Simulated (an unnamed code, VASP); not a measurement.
# TiTeS: VASP beside the unnamed code, part 2 of 3

Aim: how closely do two programs agree when they are given the same cell, functional and k mesh? The cell is taken from a series of runs on this material, whose earlier steps may have relaxed, scaled, displaced or heated it; both programs get it as it stands.

VASP 6.6.1 and the unnamed code.

So far: The structure; the unnamed code: zone-centre phonons, PBEsol, pair 1.

### Step 3. VASP: zone-centre phonons, PBEsol, pair 1

Level of this step: PBEsol, no spin polarisation; plane waves and PAW (Ti_sv, S, Te) (VASP).

The same cell, functional, mesh and smearing now go to VASP, with its own data sets.

Lines of VASP's logs that name or quote its potential files are left out.

The input, INCAR:

```
SYSTEM = TiTeS
PREC = Accurate
ENCUT = 500
EDIFF = 1E-08
NELM = 120
ISMEAR = 1
SIGMA = 0.2
LREAL = .FALSE.
ALGO = Normal
GGA = PS
NBANDS = 18
LASPH = .TRUE.
LORBIT = 11
LWAVE = .FALSE.
LCHARG = .FALSE.
ISIF = 2
IBRION = 8
GGA_COMPAT = .FALSE.
NELMDL = -8
KPAR = 2
```

The input, POSCAR:

```
TiTeS
1.0
    3.5206158462      0.0000000000      0.0000000000
   -1.7603079231      2.9574744770      0.0000000000
    0.0000000000      0.0000000000     30.0000000000
Ti S Te
1 1 1
Direct
    0.9991020648      0.9982041296      0.3394133601
    0.3365491473      0.6730982946      0.3815943787
    0.6643487879      0.3286975758      0.2756589282
```

The input, KPOINTS:

```
Automatic mesh
0
Gamma
15 15 1
0 0 0
```

Potentials, in the order of the species: Ti_sv, S and Te (PBE family, release 64).

Started as:

```bash
> mpirun -np 2 vasp_std
```

Numbers of over 12 decimals in the logs are rounded to 6 here.

Log:

```text
[banner, memory and clock lines left out]
running    2 mpi-ranks, on    1 nodes
 distrk:  each k-point on    1 cores,    2 groups
 distr:  one band on    1 cores,    1 groups

 POSCAR found type information on POSCAR TiS Te
 POSCAR found :  3 types and       3 ions
|                                                                             |
|               ----> ADVICE to this user running VASP <----                  |
|                                                                             |
|     You enforced a specific xc type in the INCAR file but a different       |
|     [... a line on the potential file left out ...]
|     I HOPE YOU KNOW WHAT YOU ARE DOING!                                     |
|                                                                             |

 LDA part: xc-table for (Slater+PW92), standard interpolation
 POSCAR, INCAR and KPOINTS ok, starting setup
 FFT: planning ... GRIDC
 FFT: planning ... GRID_SOFT
 FFT: planning ... GRID
 WAVECAR not read
 entering main loop
       N       E                     dE             d eps       ncg     rms          rms(c)
DAV:   1     0.165210478247E+03    0.16521E+03   -0.10332E+04  2824   0.966E+02
DAV:   2     0.179666433077E+01   -0.16341E+03   -0.15986E+03  3050   0.237E+02
DAV:   3    -0.206956779572E+02   -0.22492E+02   -0.22397E+02  4088   0.811E+01
DAV:   4    -0.218158318698E+02   -0.11202E+01   -0.11160E+01  3222   0.179E+01
DAV:   5    -0.219144094184E+02   -0.98578E-01   -0.98539E-01  3666   0.430E+00
DAV:   6    -0.219154210403E+02   -0.10116E-02   -0.10115E-02  3226   0.544E-01
DAV:   7    -0.219154580565E+02   -0.37016E-04   -0.37015E-04  3698   0.913E-02
DAV:   8    -0.219154583480E+02   -0.29149E-06   -0.29162E-06  3276   0.919E-03    0.142E+01
DAV:   9    -0.206404087774E+02    0.12750E+01   -0.28766E+01  2954   0.413E+01    0.107E+01
DAV:  10    -0.198098270044E+02    0.83058E+00   -0.21860E+01  3202   0.326E+01    0.627E+00
DAV:  11    -0.193174820192E+02    0.49234E+00   -0.26474E+00  2710   0.120E+01    0.208E+00
DAV:  12    -0.193339908564E+02   -0.16509E-01   -0.29690E-01  3118   0.369E+00    0.144E+00
DAV:  13    -0.193107590463E+02    0.23232E-01   -0.15008E-01  2794   0.306E+00    0.646E-01
DAV:  14    -0.193100555840E+02    0.70346E-03   -0.85780E-03  2666   0.770E-01    0.315E-01
[...]
DAV:  26    -0.193103604252E+02   -0.77566E-05   -0.20188E-07  2632   0.146E-03    0.334E-04
DAV:  27    -0.193103644091E+02   -0.39839E-05   -0.11823E-07  2702   0.112E-03    0.680E-04
DAV:  28    -0.193103648831E+02   -0.47394E-06   -0.73803E-09  2416   0.521E-04    0.542E-04
DAV:  29    -0.193103662504E+02   -0.13673E-05   -0.23972E-08  2480   0.698E-04    0.352E-04
DAV:  30    -0.193103665414E+02   -0.29100E-06   -0.33885E-09  2268   0.299E-04    0.128E-04
DAV:  31    -0.193103666642E+02   -0.12286E-06   -0.24582E-10  1836   0.141E-04    0.676E-05
DAV:  32    -0.193103667541E+02   -0.89875E-07   -0.51275E-10  1990   0.103E-04    0.767E-05
DAV:  33    -0.193103667630E+02   -0.88867E-08    0.24036E-10  1600   0.416E-05
   1 F= -.19310367E+02 E0= -.19311010E+02  d E =0.193093E-02
 Linear response reoptimize wavefunctions to high precision
DAV:   1    -0.193103667706E+02   -0.76188E-08    0.26127E-10  1778   0.315E-05
DAV:   2    -0.193103667706E+02   -0.12733E-10    0.29426E-10  1432   0.151E-05
 Linear response DOF=           9
 Linear response progress:
  Degree of freedom:   1/  9
       N       E                     dE             d eps       ncg     rms          rms(c)
RMM:   1    -0.719803563070E+00   -0.71980E+00    0.11715E+01  4069   0.134E+02
RMM:   2    -0.681549102628E+00    0.38254E-01   -0.40357E-01  7246   0.519E+00    0.221E-01
RMM:   3    -0.678898763231E+00    0.26503E-02   -0.25335E-02  8206   0.113E+00    0.111E-01
RMM:   4    -0.679129598539E+00   -0.23084E-03   -0.15461E-02 10162   0.533E-01    0.338E-02
[...]
RMM:  15    -0.101485322941E+00   -0.70962E-07   -0.85325E-08 10778   0.892E-05    0.491E-06
RMM:  16    -0.101485354993E+00   -0.32052E-07   -0.47705E-07 11137   0.523E-05    0.426E-06
RMM:  17    -0.101485341781E+00    0.13212E-07   -0.15572E-07 10836   0.329E-05    0.303E-06
RMM:  18    -0.101485349480E+00   -0.76984E-08   -0.13219E-07 10846   0.216E-05    0.157E-06
RMM:  19    -0.101485352986E+00   -0.35064E-08    0.14598E-08 10727   0.153E-05    0.375E-07
 first order change of Fermi-energy  -0.30137E-03
 force on displaced ion       2 direction 1 :  -5.939   0.014  -0.001
 Linear response progress:
  Degree of freedom:   5/  9
       N       E                     dE             d eps       ncg     rms          rms(c)
RMM:   1    -0.118386444799E+00   -0.11839E+00   -0.17072E-01  5694   0.203E+00
RMM:   2    -0.991720132545E-01    0.19214E-01   -0.12482E-02  4675   0.636E-01    0.119E-01
RMM:   3    -0.997843903748E-01   -0.61238E-03   -0.14725E-03  4983   0.212E-01    0.568E-02
RMM:   4    -0.100256650797E+00   -0.47226E-03   -0.55450E-04  5360   0.102E-01    0.248E-02
RMM:   5    -0.100403353043E+00   -0.14670E-03   -0.12365E-04  5158   0.591E-02    0.206E-02
RMM:   6    -0.100443735537E+00   -0.40382E-04   -0.34611E-05  5041   0.347E-02    0.772E-03
RMM:   7    -0.100413896348E+00    0.29839E-04   -0.13519E-05  5976   0.170E-02    0.258E-03
[...]
RMM:   8    -0.146960084537E+00    0.78693E-05   -0.72022E-06  5574   0.136E-02    0.233E-03
RMM:   9    -0.146964947812E+00   -0.48633E-05   -0.31418E-06  6046   0.617E-03    0.152E-03
RMM:  10    -0.146966346235E+00   -0.13984E-05    0.31190E-06  5843   0.313E-03    0.517E-04
RMM:  11    -0.146964054990E+00    0.22912E-05    0.27942E-06  5653   0.171E-03    0.143E-04
RMM:  12    -0.146963012048E+00    0.10429E-05   -0.16029E-06  5950   0.902E-04    0.104E-04
RMM:  13    -0.146962368179E+00    0.64387E-06    0.16042E-07  5497   0.547E-04    0.707E-05
RMM:  14    -0.146961994747E+00    0.37343E-06    0.53910E-07  5387   0.392E-04    0.622E-05
RMM:  15    -0.146961786056E+00    0.20869E-06    0.55286E-07  5570   0.257E-04    0.645E-05
RMM:  16    -0.146961667122E+00    0.11893E-06    0.13674E-07  5686   0.157E-04    0.155E-05
RMM:  17    -0.146961678024E+00   -0.10902E-07    0.10073E-07  5803   0.961E-05    0.240E-05
RMM:  18    -0.146961675943E+00    0.20815E-08    0.68872E-08  5397   0.758E-05    0.689E-06
 first order change of Fermi-energy  -0.11584E+01
 force on displaced ion       2 direction 3 :   0.000  -0.401  -9.044
 Linear response progress:
  Degree of freedom:   7/  9
       N       E                     dE             d eps       ncg     rms          rms(c)
RMM:   1    -0.393847594281E-01   -0.39385E-01   -0.12332E-02  9680   0.906E-01
RMM:   2    -0.372240362549E-01    0.21607E-02   -0.34543E-03  8384   0.291E-01    0.667E-02
RMM:   3    -0.373651279205E-01   -0.14109E-03   -0.70688E-04  9397   0.106E-01    0.366E-02
RMM:   4    -0.374162969607E-01   -0.51169E-04   -0.12336E-04 10013   0.416E-02    0.263E-02
RMM:   5    -0.375002730303E-01   -0.83976E-04   -0.28600E-05  8973   0.268E-02    0.282E-03
RMM:   6    -0.374940888613E-01    0.61842E-05   -0.99022E-06 10072   0.117E-02    0.160E-03
RMM:   7    -0.374914723025E-01    0.26166E-05   -0.22412E-06 10291   0.517E-03    0.626E-04
RMM:   8    -0.374911119528E-01    0.36035E-06   -0.97298E-07  9999   0.251E-03    0.457E-04
RMM:   9    -0.374909151880E-01    0.19676E-06   -0.16804E-07 10259   0.123E-03    0.223E-04
RMM:  10    -0.374910074844E-01   -0.92296E-07   -0.69479E-08 10700   0.655E-04    0.582E-05
RMM:  11    -0.374910542220E-01   -0.46738E-07    0.18209E-07 10773   0.329E-04    0.351E-05
RMM:  12    -0.374910821819E-01   -0.27960E-07    0.24484E-07 10930   0.177E-04    0.128E-05
RMM:  13    -0.374910946960E-01   -0.12514E-07    0.10202E-07 11054   0.981E-05    0.643E-06
RMM:  14    -0.374911003263E-01   -0.56303E-08    0.47381E-08 10876   0.559E-05    0.174E-06
 first order change of Fermi-energy  -0.45744E-03
 force on displaced ion       3 direction 1 :  -2.710   0.004  -0.001
 Linear response progress:
  Degree of freedom:   8/  9
       N       E                     dE             d eps       ncg     rms          rms(c)
RMM:   1    -0.385803979353E-01   -0.38580E-01   -0.15173E-02  5495   0.902E-01
RMM:   2    -0.363435142690E-01    0.22369E-02   -0.32564E-03  4797   0.284E-01    0.657E-02
RMM:   3    -0.364820203137E-01   -0.13851E-03   -0.67062E-04  5316   0.104E-01    0.357E-02
RMM:   4    -0.365325181890E-01   -0.50498E-04   -0.12829E-04  5550   0.432E-02    0.257E-02
RMM:   5    -0.365969494474E-01   -0.64431E-04   -0.33586E-05  4730   0.350E-02    0.174E-02
RMM:   6    -0.366113263836E-01   -0.14377E-04   -0.12787E-05  4735   0.264E-02    0.261E-03
RMM:   7    -0.366058007876E-01    0.55256E-05   -0.49950E-06  5878   0.102E-02    0.140E-03
RMM:   8    -0.366026839855E-01    0.31168E-05   -0.16994E-06  5955   0.401E-03    0.540E-04
RMM:   9    -0.366022801426E-01    0.40384E-06   -0.58386E-07  6152   0.178E-03    0.328E-04
RMM:  10    -0.366023395487E-01   -0.59406E-07   -0.38595E-07  6031   0.887E-04    0.170E-04
RMM:  11    -0.366023693955E-01   -0.29847E-07    0.18034E-07  6040   0.515E-04    0.295E-05
RMM:  12    -0.366024016067E-01   -0.32211E-07    0.19147E-07  6156   0.270E-04    0.242E-05
RMM:  13    -0.366024349187E-01   -0.33312E-07    0.14179E-07  6251   0.152E-04    0.129E-05
RMM:  14    -0.366024498627E-01   -0.14944E-07    0.97360E-08  6233   0.872E-05    0.700E-06
RMM:  15    -0.366024421934E-01    0.76694E-08    0.39474E-08  6185   0.509E-05    0.409E-06
 first order change of Fermi-energy   0.43989E-01
 force on displaced ion       3 direction 2 :  -0.000  -2.645  -0.175
 Linear response progress:
  Degree of freedom:   9/  9
       N       E                     dE             d eps       ncg     rms          rms(c)
RMM:   1    -0.904257926101E-01   -0.90426E-01    0.21606E-02  5454   0.124E+00
RMM:   2    -0.880661542219E-01    0.23596E-02   -0.50588E-03  4800   0.358E-01    0.118E-01
RMM:   3    -0.881976053366E-01   -0.13145E-03   -0.10082E-03  4662   0.193E-01    0.101E-01
RMM:   4    -0.881874536506E-01    0.10152E-04   -0.34717E-04  4785   0.133E-01    0.635E-02
RMM:   5    -0.882031936218E-01   -0.15740E-04   -0.10983E-04  4815   0.675E-02    0.486E-02
RMM:   6    -0.882536403100E-01   -0.50447E-04   -0.56898E-05  4731   0.591E-02    0.116E-02
RMM:   7    -0.882534172776E-01    0.22303E-06   -0.30325E-05  5790   0.289E-02    0.835E-03
RMM:   8    -0.882559238350E-01   -0.25066E-05   -0.68196E-06  5943   0.140E-02    0.266E-03
RMM:   9    -0.882561021838E-01   -0.17835E-06   -0.64843E-06  6129   0.613E-03    0.292E-03
RMM:  10    -0.882557506527E-01    0.35153E-06   -0.23820E-06  6132   0.298E-03    0.382E-03
RMM:  11    -0.882573367443E-01   -0.15861E-05   -0.26189E-06  5507   0.202E-03    0.250E-03
RMM:  12    -0.882593549968E-01   -0.20183E-05   -0.93553E-07  5361   0.194E-03    0.770E-04
RMM:  13    -0.882598002579E-01   -0.44526E-06   -0.85213E-07  5633   0.771E-04    0.486E-04
RMM:  14    -0.882610669540E-01   -0.12667E-05   -0.32869E-07  5195   0.929E-04    0.304E-04
RMM:  15    -0.882614536733E-01   -0.38672E-06   -0.49218E-07  5301   0.370E-04    0.396E-04
RMM:  16    -0.882615091909E-01   -0.55518E-07   -0.36493E-07  5393   0.241E-04    0.238E-04
RMM:  17    -0.882615774782E-01   -0.68287E-07   -0.29820E-07  5459   0.188E-04    0.112E-04
RMM:  18    -0.882616591866E-01   -0.81708E-07   -0.19501E-07  5438   0.214E-04    0.508E-05
RMM:  19    -0.882616619622E-01   -0.27756E-08   -0.19981E-07  5800   0.765E-05    0.475E-05
RMM:  20    -0.882616805887E-01   -0.18627E-07   -0.52588E-08  5662   0.515E-05    0.230E-05
RMM:  21    -0.882616800957E-01    0.49305E-09   -0.63333E-08  5737   0.316E-05    0.157E-05
 first order change of Fermi-energy  -0.87465E+00
 force on displaced ion       3 direction 3 :  -0.000  -0.190  -8.868
 Linear response finished
```

Parts of OUTCAR (step 3):

```text
ion  position               nearest neighbor table
   1  0.999  0.998  0.339-   2 2.36   2 2.37   2 2.37   3 2.75   3 2.78   3 2.78
   2  0.337  0.673  0.382-   1 2.36   1 2.37   1 2.37
   3  0.664  0.329  0.276-   1 2.75   1 2.78   1 2.78

  LATTYP: Found a base centered orthorhombic cell.
 ALAT       =     3.5206158462
 B/A-ratio  =     1.6800892834
 C/A-ratio  =     8.5212364287

 Subroutine GETGRP returns: Found  2 space group operations
 (whereof  2 operations were pure point group operations)

The static configuration has the point symmetry C_1h.

 Found     64 irreducible k-points:

   k-points           NKPTS =     64   k-points in BZ     NKDIM =     64   number of bands    NBANDS=     18

   dimension x,y,z NGX =    28 NGY =   28 NGZ =  224
   dimension x,y,z NGXF=    56 NGYF=   56 NGZF=  448

   ENCUT  =  500.0 eV  36.75 Ry    6.06 a.u.   6.42  6.28 54.70*2*pi/ulx,y,z

   NELECT =      24.0000    total number of electrons

 k-points in reciprocal lattice and weights: Automatic mesh
   0.00000000  0.00000000  0.00000000       0.004
   0.06666667 -0.00000000  0.00000000       0.018
   0.13333333  0.00000000  0.00000000       0.018
   0.20000000 -0.00000000  0.00000000       0.018
   0.26666667  0.00000000  0.00000000       0.018
   0.33333333  0.00000000  0.00000000       0.018
   0.40000000 -0.00000000  0.00000000       0.018
   0.46666667 -0.00000000  0.00000000       0.018
   0.00000000  0.06666667  0.00000000       0.009
[...]
0.00000000  0.46666667  0.00000000       0.009
   0.06666667  0.46666667  0.00000000       0.009

 average (electrostatic) potential at core
       1 -83.6991       2 -94.0407       3 -96.5054

  Total        0.3520047      1.1835466      0.0509323      0.0000000      0.0002685      0.0000000
  in kB        1.8055027      6.0706479      0.2612422      0.0000000      0.0013773      0.0000000
  external PRESSURE =       2.7124643 kB  Pullay stress =       0.0000000 kB

  energy-cutoff  :      500.00
  volume of cell :      312.36
      direct lattice vectors                 reciprocal lattice vectors
     3.520615846  0.000000000  0.000000000     0.284041214  0.169063167  0.000000000
    -1.760307923  2.957474477  0.000000000     0.000000000  0.338126333  0.000000000
     0.000000000  0.000000000 30.000000000     0.000000000  0.000000000  0.033333333

 POSITION                                       TOTAL-FORCE (eV/Angst)
 -----------------------------------------------------------------------------------
      1.76031      2.95216     10.18240         0.000000      0.000336      0.003193
     -0.00000      1.99067     11.44783        -0.000000     -0.000190      0.020453
      1.76031      0.97211      8.26977        -0.000000     -0.000146     -0.023646
 -----------------------------------------------------------------------------------
    total drift:                               -0.000000     -0.000040     -0.000032

 Eigenvectors and eigenvalues of the dynamical matrix
 ----------------------------------------------------

   1 f  =   11.480177 THz    72.132077 2PiTHz  382.937471 cm-1    47.478174 meV
             X         Y         Z           dx          dy          dz
      1.760308  2.952163 10.182401    -0.000000    0.062500    0.760472
     -0.000000  1.990671 11.447831    -0.000000   -0.065976   -0.624512
      1.760308  0.972115  8.269768     0.000000   -0.005303   -0.152904

   2 f  =    8.406962 THz    52.822500 2PiTHz  280.426067 cm-1    34.768385 meV
             X         Y         Z           dx          dy          dz
      1.760308  2.952163 10.182401    -0.638601    0.000000   -0.000000
     -0.000000  1.990671 11.447831     0.769521   -0.000000    0.000000
      1.760308  0.972115  8.269768     0.005132   -0.000000    0.000000

   3 f  =    8.102965 THz    50.912433 2PiTHz  270.285830 cm-1    33.511157 meV
             X         Y         Z           dx          dy          dz
      1.760308  2.952163 10.182401     0.000000    0.628392   -0.078408
     -0.000000  1.990671 11.447831    -0.000000   -0.772309    0.042490
      1.760308  0.972115  8.269768     0.000000    0.002209    0.026515

   4 f  =    6.195845 THz    38.929642 2PiTHz  206.671142 cm-1    25.623944 meV
             X         Y         Z           dx          dy          dz
      1.760308  2.952163 10.182401    -0.000000   -0.029616   -0.429427
     -0.000000  1.990671 11.447831    -0.000000    0.003121   -0.673439
      1.760308  0.972115  8.269768     0.000000    0.016390    0.600763

   5 f  =    3.671794 THz    23.070559 2PiTHz  122.477850 cm-1    15.185311 meV
             X         Y         Z           dx          dy          dz
      1.760308  2.952163 10.182401     0.601499   -0.000000    0.000000
     -0.000000  1.990671 11.447831     0.503303   -0.000000   -0.000000
      1.760308  0.972115  8.269768    -0.620392    0.000000    0.000000

   6 f  =    3.621371 THz    22.753742 2PiTHz  120.795919 cm-1    14.976778 meV
             X         Y         Z           dx          dy          dz
      1.760308  2.952163 10.182401    -0.000000   -0.607802    0.018310
     -0.000000  1.990671 11.447831    -0.000000   -0.494516    0.012624
      1.760308  0.972115  8.269768     0.000000    0.620680   -0.017088

   7 f/i=    0.001312 THz     0.008241 2PiTHz    0.043748 cm-1     0.005424 meV
             X         Y         Z           dx          dy          dz
      1.760308  2.952163 10.182401     0.000000    0.403015   -0.261379
     -0.000000  1.990671 11.447831     0.000000    0.329919   -0.213970
      1.760308  0.972115  8.269768     0.000000    0.657832   -0.426482

   8 f/i=    0.002199 THz     0.013814 2PiTHz    0.073337 cm-1     0.009093 meV
             X         Y         Z           dx          dy          dz
      1.760308  2.952163 10.182401     0.479987   -0.000000    0.000000
     -0.000000  1.990671 11.447831     0.393096   -0.000000    0.000000
      1.760308  0.972115  8.269768     0.784275   -0.000000    0.000000

   9 f/i=    0.002611 THz     0.016402 2PiTHz    0.087078 cm-1     0.010796 meV
             X         Y         Z           dx          dy          dz
      1.760308  2.952163 10.182401     0.000000    0.261715    0.403078
     -0.000000  1.990671 11.447831     0.000000    0.213969    0.329722
      1.760308  0.972115  8.269768     0.000000    0.426276    0.657892

 ELASTIC MODULI CONTR FROM IONIC RELAXATION (kBar)
 Direction    XX          YY          ZZ          XY          YZ          ZX
 --------------------------------------------------------------------------------
 XX        -106.2917    -59.7607   -129.9030     -0.0000     43.2881      0.0000
 YY         -59.7607   -110.3895   -139.9508      0.0000    -51.0065     -0.0000
 ZZ        -129.9030   -139.9508   -259.0286      0.0000     -6.0284     -0.0000
 XY          -0.0000      0.0000      0.0000    -20.5351      0.0000     44.9811
 YZ          43.2881    -51.0065     -6.0284      0.0000   -125.2243     -0.0000
 ZX           0.0000     -0.0000     -0.0000     44.9811     -0.0000   -106.1771
 --------------------------------------------------------------------------------
```

### Step 4. Differences

Known differences besides the potentials themselves: the unnamed code cuts the interaction across the vacuum, VASP repeats the sheet without a dipole correction; the data sets hold 34 valence electrons in the unnamed code (on its PAW soft_1 files) and 24 in VASP; the cutoff is 420 eV in the unnamed code and 500 eV in VASP; the unnamed code makes its cores anew for this functional, VASP keeps those of its PBE data sets. Total energies have different zeros and are not compared.

Compared:

```
             quantity  unnamed  VASP  difference
optical mode 1 (cm⁻¹)   120.8  120.8     -0.04 %
optical mode 2 (cm⁻¹)   122.2  122.5     -0.23 %
optical mode 3 (cm⁻¹)   206.6  206.7     -0.03 %
optical mode 4 (cm⁻¹)   269.7  270.3     -0.23 %
optical mode 5 (cm⁻¹)   279.5  280.4     -0.32 %
optical mode 6 (cm⁻¹)   382.5  382.9     -0.12 %
```

Modes are paired by rising frequency, not by their patterns, so a pair may set unlike modes beside each other; they are those without the splitting of longitudinal modes. Where the cell holds vacuum, a pressure given here is an average over it and none of the material.

(Part 2 of 3 ends here.)

[Lines on the potential files, build, host, timing and source positions are cut from VASP's logs without a mark.]

[Logs are printed without paths, hosts, clocks, repeated set-up lines and the standing remarks that a program may print on its own settings, such as how far it seeks lower states.]

[Hosts, paths, dates, database ids (printed as entryN), source tags and the programs' standing remarks are cut or masked in the printed files.]

[VASP runs that did not converge can be left out without a line of their own.]
